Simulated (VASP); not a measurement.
Elastic constants (GPa) of a crystal from LDA (Ceperley-Alder, Perdew-Zunger), VASP's LDA PAW potentials (set 64) (VASP):

```
       xx     yy     zz   yz   xz   xy
--  -----  -----  -----  ---  ---  ---
xx  145.8   58.4   58.4  0.0  0.0  0.0
yy   58.4  145.8   58.4  0.0  0.0  0.0
zz   58.4   58.4  145.8  0.0  0.0  0.0
yz    0.0    0.0    0.0  0.3  0.0  0.0
xz    0.0    0.0    0.0  0.0  0.3  0.0
xy    0.0    0.0    0.0  0.0  0.0  0.3
```

Finite-difference elastic constants of metals are sensitive to mesh and smearing; shear constants can be off by tens of GPa.

Question: Work out the Voigt, Reuss and Hill moduli, Young's modulus and Poisson's ratio.

Answer: All eigenvalues are positive, but the smallest (0.3 GPa) is far within the possible mesh and smearing error, so whether the crystal is elastically stable stays open. The averages below take the table at face value. K_V = (C11+C22+C33+2(C12+C13+C23))/9 = (437.4 + 2×175.2)/9 = 87.5 GPa; G_V = (437.4 − 175.2 + 3×0.9)/15 = 17.7 GPa. From the compliances, K_R = 87.5 GPa and G_R = 0.5 GPa. Hill: K = 87.5 GPa, G = 9.1 GPa, E = 9KG/(3K+G) = 26.3 GPa, ν = (3K−2G)/(2(3K+G)) = 0.450. K/G = 9.64, above Pugh's 1.75; the universal anisotropy A^U is above 100, but its value hangs on the near-zero C44, as do G_R and, less strongly, the Hill G, E and ν.

Question: With a density of 6.15 g/cm³, what are the mean sound speeds?

Answer: v_l = √((K+4G/3)/ρ) = 4.02 km/s and v_t = √(G/ρ) = 1.21 km/s. The crystal is Se (space group Pm-3m), cubic.

The structure comes from a computed database's Se entry (Pm-3m); how it stands against other phases isn't given here. It was relaxed first.
